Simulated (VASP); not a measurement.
# LaYN2 (Pmmm) in VASP: single point with PBE

Aim: the single point of LaYN2 with PBE.

Everything below comes from runs of VASP 6.6.1. Logs are shortened: lines on timing, memory, paths and dates and some standing lists are left out, and cuts for length are marked.

## Step 1: The cell of the first run

Symmetry: Pmmm, No. 47, orthorhombic system. Conventional cell: a = 3.016 Å, b = 3.598 Å, c = 5.870 Å, α = 90.00°, β = 90.00°, γ = 90.00°. Around La (site symmetry mmm) lie 8 N at 2.78 Å and 2 La at 3.02 Å. Y (site symmetry mmm) is surrounded by 4 N at 2.09 Å. N (site symmetry mm2) is surrounded by 2 Y at 2.09 Å.

The cell was built by a generator and needn't be a form met in nature.

## Step 2: Single point, PBE (species swapped into the KAuO2 type (Pmmm, No. 47))

Contents of INCAR:

```
SYSTEM = LaYN2
PREC = Accurate ; ENCUT = 520
EDIFF = 1E-6 ; ISMEAR = 0
SIGMA = 0.1 ; LREAL = .FALSE.
LASPH = .TRUE. ; NELM = 100
ALGO = Normal ; ISIF = 2
LWAVE = .FALSE. ; LCHARG = .FALSE.
GGA = PE ; NBANDS = 24
```

Contents of KPOINTS:

```
Automatic mesh
0
G
  6 6 4
  0 0 0
```

Contents of POSCAR:

```
LaYN2
1.0
    3.0155500900      0.0000000000      0.0000000000
    0.0000000000      3.5975862900      0.0000000000
    0.0000000000      0.0000000000      5.8695346900
La Y N
1 1 2
Direct
    0.0000000000      0.5000000000      0.5000000000
    0.0000000000      0.0000000000      0.0000000000
    0.5000000000      0.0000000000      0.2469999900
    0.5000000000      0.0000000000      0.7530000100
```

Potentials or basis: VASP PAW PBE potentials, release 64 (La, Y_sv, N).

Command:

```bash
cat potpaw_PBE.64/La/POTCAR potpaw_PBE.64/Y_sv/POTCAR potpaw_PBE.64/N/POTCAR > POTCAR
mpirun -np 1 vasp_std > vasp.out
```

OUTCAR:

```text
SYSTEM = LaYN2
   PREC = Accurate
   ENCUT = 520
   EDIFF = 1E-6
   ISMEAR = 0
   LREAL = .FALSE.
   LASPH = .TRUE.
   NELM = 100
   ISIF = 2
   GGA = PE

 ion  position               nearest neighbor table
   1  0.000  0.500  0.500-   2 3.44   2 3.44   2 3.44   2 3.44
   2  0.000  0.000  0.000-   3 2.09   4 2.09   3 2.09   4 2.09   1 3.44   1 3.44   1 3.44   1 3.44

   3  0.500  0.000  0.247-   2 2.09   2 2.09
   4  0.500  0.000  0.753-   2 2.09   2 2.09

  LATTYP: Found a simple orthorhombic cell.
 ALAT       =     3.0155500900
 B/A-ratio  =     1.1930116173
 C/A-ratio  =     1.9464225481

  Lattice vectors:

 A1 = (   3.0155500900,   0.0000000000,   0.0000000000)
 A2 = (   0.0000000000,   3.5975862900,   0.0000000000)
 A3 = (   0.0000000000,   0.0000000000,   5.8695346900)

Analysis of symmetry for initial positions (statically):
=====================================================================
 Subroutine PRICEL returns:
 Original cell was already a primitive cell.

 Routine SETGRP: Setting up the symmetry group for a
 simple orthorhombic supercell.

 Subroutine GETGRP returns: Found  8 space group operations
 (whereof  8 operations were pure point group operations)
 out of a pool of  8 trial point group operations.

The static configuration has the point symmetry D_2h.

Analysis of symmetry for dynamics (positions and initial velocities):
=====================================================================
 Subroutine PRICEL returns:
 Original cell was already a primitive cell.

 Routine SETGRP: Setting up the symmetry group for a
 simple orthorhombic supercell.

 Subroutine GETGRP returns: Found  8 space group operations
 (whereof  8 operations were pure point group operations)
 out of a pool of  8 trial point group operations.

The dynamic configuration has the point symmetry D_2h.

 Subroutine INISYM returns: Found  8 space group operations
 (whereof  8 operations are pure point group operations),
 and found     1 'primitive' translations

----------------------------------------------------------------------------------------

                                     Primitive cell

  volume of cell :      63.6768

  direct lattice vectors                    reciprocal lattice vectors
     3.015550090  0.000000000  0.000000000     0.331614455  0.000000000  0.000000000
     0.000000000  3.597586290  0.000000000     0.000000000  0.277964146  0.000000000
     0.000000000  0.000000000  5.869534690     0.000000000  0.000000000  0.170371256

  length of vectors
     3.015550090  3.597586290  5.869534690     0.331614455  0.277964146  0.170371256

  position of ions in fractional coordinates (direct lattice)
     0.000000000  0.500000000  0.500000000
     0.000000000  0.000000000  0.000000000
     0.500000000  0.000000000  0.246999990
     0.500000000  0.000000000  0.753000010

  ion indices of the primitive-cell ions
   primitive index   ion index
                 1           1
                 2           2
                 3           3
                 4           4

----------------------------------------------------------------------------------------

 KPOINTS: Automatic mesh

Automatic generation of k-mesh.
 Grid dimensions read from file:
 generate k-points for:    6    6    4

 Generating k-lattice:

  Cartesian coordinates                     Fractional coordinates (reciprocal lattice)
     0.055269076  0.000000000  0.000000000     0.166666667  0.000000000  0.000000000
     0.000000000  0.046327358  0.000000000     0.000000000  0.166666667  0.000000000
     0.000000000  0.000000000  0.042592814     0.000000000  0.000000000  0.250000000

  Length of vectors
     0.055269076  0.046327358  0.042592814

  Shift w.r.t. Gamma in fractional coordinates (k-lattice)
     0.000000000  0.000000000  0.000000000

 Subroutine IBZKPT returns following result:
 ===========================================

 Found     48 irreducible k-points:

 Following reciprocal coordinates:
            Coordinates               Weight
  0.000000  0.000000  0.000000      1.000000
  0.166667  0.000000  0.000000      2.000000
  0.333333  0.000000  0.000000      2.000000
  0.500000  0.000000  0.000000      1.000000
  0.000000  0.166667  0.000000      2.000000
  0.166667  0.166667  0.000000      4.000000
[... 16 lines left out ...]
  0.333333  0.166667  0.250000      8.000000
  0.500000  0.166667  0.250000      4.000000
 [... further k-points ...]
   k-points           NKPTS =     48   k-points in BZ     NKDIM =     48   number of bands    NBANDS=     24
   number of dos      NEDOS =    301   number of ions     NIONS =      4
   total plane-waves  NPLWV =  32256
   dimension x,y,z NGX =    24 NGY =   28 NGZ =   48
   dimension x,y,z NGXF=    48 NGYF=   56 NGZF=   96
   ions per type =               1   1   2
   NGX,Y,Z   is equivalent  to a cutoff of  13.23, 12.94, 13.60 a.u.
   NGXF,Y,Z  is equivalent  to a cutoff of  26.46, 25.88, 27.19 a.u.
 SYSTEM =  LaYN2
   PREC   = accura    normal or accurate (medium, high low for compatibility)
   ISTART =      0    job   : 0-new  1-cont  2-samecut
   ICHARG =      2    charge: 1-file 2-atom 10-const
   ISPIN  =      1    spin polarized calculation?
   LNONCOLLINEAR =      F non collinear calculations
   LSORBIT =      F    spin-orbit coupling
   LASPH  =      T    aspherical Exc in radial PAW
   ENCUT  =  520.0 eV  38.22 Ry    6.18 a.u.   5.61  6.69 10.91*2*pi/ulx,y,z
   NELM   =    100;   NELMIN=  2; NELMDL= -5     # of ELM steps
   EDIFF  = 0.1E-05   stopping-criterion for ELM
   LREAL  =      F    real-space projection
   EDIFFG = 0.1E-04   stopping-criterion for IOM
   NSW    =      0    number of steps for IOM
   IBRION =     -1    ionic relax: 0-MD 1-quasi-New 2-CG
   NFREE  =      0    steps in history (QN), initial steepest desc. (CG)
   ISIF   =      2    stress and relaxation
   ISYM   =      2    0-nonsym 1-usesym 2-fastsym
   POTIM  = 0.5000    time-step for ionic-motion
   TEBEG  =    0.0;   TEEND  =   0.0 temperature during run
   PSTRESS=    0.0 pullay stress
   NELECT =      32.0000    total number of electrons
   NUPDOWN=      -1.0000    fix difference up-down
   EMIN   =  10.00;   EMAX   =-10.00  energy-range for DOS
   EFERMI =   0.00;   METHOD = LEGACY
   ISMEAR =     0;   SIGMA  =   0.10  broadening in eV -4-tet -1-fermi 0-gaus
   EFERMI_NEDOS =   21; number of points for ismear=-14 and -15
   IALGO  =     38    algorithm
   IMIX   =      4    mixing-type and parameters
     AMIX     =   0.40;   BMIX     =  1.00
     AMIX_MAG =   1.60;   BMIX_MAG =  1.00
  volume/ion in A,a.u.               =      15.92       107.43
  Fermi-wavevector in a.u.,A,eV,Ry     =   1.301560  2.459593 23.049080  1.694060
  Thomas-Fermi vector in A             =   2.432686
   LORBIT       =      0    0 simple, 1 ext, 2 COOP (PROOUT), +10 PAW based schemes
   GGA     = PE    functional components
   LHFCALC =     F    Hartree Fock is set to
   AEXX    =    0.0000 exact exchange contribution
   IVDW    =     0    specifies the selected vdW correction
   LEPSILON=     F    determine dielectric tensor
   LRPA    =     F    only Hartree local field effects (RPA)
 non-spin polarized calculation
 Gauss-broadening in eV      SIGMA  =   0.10
  energy-cutoff  :      520.00
  volume of cell :       63.68
 maximum number of plane-waves:      1746
 NGX is ok and might be reduce to    24
   NGX = 11   NGY = 13   NGZ = 21

 number of electron      32.0000002 magnetization

 Free energy of the ion-electron system (eV)
  ---------------------------------------------------
  ext. energy  EPLUGINS =         0.00000000
  ---------------------------------------------------
  free energy    TOTEN  =       -29.81979575 eV

  energy without entropy =      -29.80662239  energy(sigma->0) =      -29.81320907

 E-fermi :   7.1578     XC(G=0): -11.0239

 val. band max:        7.1491186394   @ k =   0.0000   0.0000   0.5000
 cond. band min:       7.1709286790   @ k =   0.0000   0.3333   0.0000
 fundamental gap:      0.0218100397
 Fermi energy:         7.1577895468

 k-point     1 :       0.0000    0.0000    0.0000
  band No.  band energies     occupation
      1     -33.2368      2.00000
      2     -25.2139      2.00000
      3     -14.2511      2.00000
      4     -13.5091      2.00000
      5     -12.7303      2.00000
      6      -9.1244      2.00000
[... 16 lines left out ...]
     23      10.3603      0.00000
     24      10.3964      0.00000

 k-point     2 :       0.1667    0.0000    0.0000
  band No.  band energies     occupation
      1     -33.1858      2.00000
      2     -25.0708      2.00000
      3     -14.0849      2.00000
      4     -13.4628      2.00000
      5     -13.3657      2.00000
      6      -8.9775      2.00000
[... 16 lines left out ...]
     23      10.2713      0.00000
     24      10.3452      0.00000

 k-point     3 :       0.3333    0.0000    0.0000
  band No.  band energies     occupation
      1     -33.0814      2.00000
      2     -24.7625      2.00000
      3     -14.4093      2.00000
      4     -13.7143      2.00000
      5     -13.3684      2.00000
      6     -10.1246      2.00000
[... 16 lines left out ...]
     23      10.2372      0.00000
     24      10.4088      0.00000

 k-point     4 :       0.5000    0.0000    0.0000
  band No.  band energies     occupation
      1     -33.0279      2.00000
      2     -24.5952      2.00000
      3     -14.8603      2.00000
      4     -13.5043      2.00000
      5     -13.3203      2.00000
      6     -10.8874      2.00000
[... 16 lines left out ...]
     23      10.2586      0.00000
     24      10.4183      0.00000

 k-point     5 :       0.0000    0.1667    0.0000
  band No.  band energies     occupation
      1     -33.2302      2.00000
      2     -25.1860      2.00000
      3     -14.2189      2.00000
      4     -13.6013      2.00000
      5     -12.7240      2.00000
      6      -9.0967      2.00000
[... 16 lines left out ...]
     23      10.3211      0.00000
     24      10.4224      0.00000

 k-point     6 :       0.1667    0.1667    0.0000
  band No.  band energies     occupation
      1     -33.1793      2.00000
      2     -25.0438      2.00000
      3     -14.0551      2.00000
      4     -13.5526      2.00000
      5     -13.3562      2.00000
      6      -8.9498      2.00000
[... 16 lines left out ...]
     23      10.2974      0.00000
     24      10.4506      0.00000
[... 379 lines left out ...]
 k-point    21 :       0.0000    0.1667    0.2500
  band No.  band energies     occupation
      1     -33.2301      2.00000
      2     -25.1877      2.00000
      3     -14.1874      2.00000
      4     -13.6039      2.00000
      5     -12.7235      2.00000
      6      -9.2947      2.00000
[... 16 lines left out ...]
     23      10.3321      0.00000
     24      10.4343      0.00000

 k-point    22 :       0.1667    0.1667    0.2500
  band No.  band energies     occupation
      1     -33.1792      2.00000
      2     -25.0453      2.00000
      3     -14.0268      2.00000
      4     -13.5553      2.00000
      5     -13.3551      2.00000
      6      -9.0905      2.00000
[... 16 lines left out ...]
     23      10.3653      0.00000
     24      10.4426      0.00000

 k-point    23 :       0.3333    0.1667    0.2500
  band No.  band energies     occupation
      1     -33.0751      2.00000
      2     -24.7386      2.00000
      3     -14.3896      2.00000
      4     -13.6686      2.00000
      5     -13.4535      2.00000
      6     -10.0852      2.00000
[... 16 lines left out ...]
     23      10.2773      0.00000
     24      10.4141      0.00000

 k-point    24 :       0.5000    0.1667    0.2500
  band No.  band energies     occupation
      1     -33.0218      2.00000
      2     -24.5723      2.00000
      3     -14.8352      2.00000
      4     -13.4653      2.00000
      5     -13.4013      2.00000
      6     -10.8568      2.00000
[... 16 lines left out ...]
     23      10.3561      0.00000
     24      10.4506      0.00000

 [... further k-points ...]

------------------------ aborting loop because EDIFF is reached ----------------------------------------

  FORCE on cell =-STRESS in cart. coord.  units (eV):
  Direction    XX          YY          ZZ          XY          YZ          ZX
  --------------------------------------------------------------------------------------
  -------------------------------------------------------------------------------------
  Total       17.1485053     -2.3247768     14.0722534      0.0000000      0.0000000      0.0000000
  in kB      431.4747780    -58.4938775    354.0729831      0.0000000      0.0000000      0.0000000
  external PRESSURE =     242.3512946 kB  Pullay stress =       0.0000000 kB

 VOLUME and BASIS-vectors are now :
 -----------------------------------------------------------------------------
  energy-cutoff  :      520.00
  volume of cell :       63.68
      direct lattice vectors                 reciprocal lattice vectors
     3.015550090  0.000000000  0.000000000     0.331614455  0.000000000  0.000000000
     0.000000000  3.597586290  0.000000000     0.000000000  0.277964146  0.000000000
     0.000000000  0.000000000  5.869534690     0.000000000  0.000000000  0.170371256

 POSITION                                       TOTAL-FORCE (eV/Angst)
 -----------------------------------------------------------------------------------
      0.00000      1.79879      2.93477         0.000000      0.000000     -0.000000
      0.00000      0.00000      0.00000         0.000000      0.000000     -0.000000
      1.50778      0.00000      1.44978         0.000000      0.000000      4.099743
      1.50778      0.00000      4.41976         0.000000      0.000000     -4.099743
 -----------------------------------------------------------------------------------
    total drift:                                0.000000      0.000000      0.000000

  FREE ENERGIE OF THE ION-ELECTRON SYSTEM (eV)
  ---------------------------------------------------
  free  energy   TOTEN  =       -29.8197957474 eV

  energy  without entropy=      -29.8066223940  energy(sigma->0) =      -29.81320907
```

Run time: 80 s. Hardware: 1 thread of Intel Xeon Platinum 8488C (Sapphire Rapids), shared host; peak memory 0.25 GiB.

Results:

| Quantity | Value |
| --- | --- |
| Free energy | -29.8198 eV |
| Pressure | 24.2 GPa |
| Largest force | 4.100 eV/Å |
| Band gap on the k mesh | none (metal or under the smearing width) |

Forces on the atoms (eV/Å):
```
La   0.000  0.000  0.000
Y    0.000  0.000  0.000
N    0.000  0.000  4.100
N    0.000  0.000 -4.100
```

Levels at points of the mesh, in eV from the Fermi level:
| k point | band 13 | band 14 | band 15 | band 16 | band 17 | band 18 | band 19 | band 20 |
| --- | --- | --- | --- | --- | --- | --- | --- | --- |
| (0.00, 0.00, 0.00) | -2.30 | -1.59 | -0.94 | -0.38 | 0.06 | 0.18 | 2.32 | 2.33 |
| (0.50, 0.00, 0.00) | -1.86 | -1.09 | -0.98 | -0.66 | 0.21 | 2.46 | 2.70 | 2.97 |
| (0.00, 0.50, 0.00) | -2.45 | -2.14 | -0.49 | -0.27 | 0.25 | 2.01 | 2.20 | 2.66 |
| (0.50, 0.50, 0.00) | -2.85 | -2.14 | -2.08 | -1.42 | 2.51 | 2.60 | 2.64 | 2.92 |
| (0.00, 0.00, 0.50) | -2.14 | -1.90 | -1.66 | -0.74 | -0.19 | -0.01 | 2.11 | 2.16 |
| (0.50, 0.00, 0.50) | -2.12 | -2.10 | -2.05 | -0.18 | 1.06 | 2.17 | 2.52 | 2.52 |
| (0.00, 0.50, 0.50) | -2.37 | -2.00 | -0.73 | 0.05 | 0.15 | 2.29 | 2.42 | 2.90 |
| (0.50, 0.50, 0.50) | -3.84 | -1.54 | -0.49 | 0.28 | 0.93 | 2.19 | 2.76 | 2.93 |

Caveat: so large a pressure means that the cell lies far from this level's equilibrium, or that cutoff or potentials fall short; forces of over 1 eV/Å show positions far from the minimum, so gaps and moduli don't describe the material at rest. Spin-orbit coupling is left out, which matters for the levels of La.
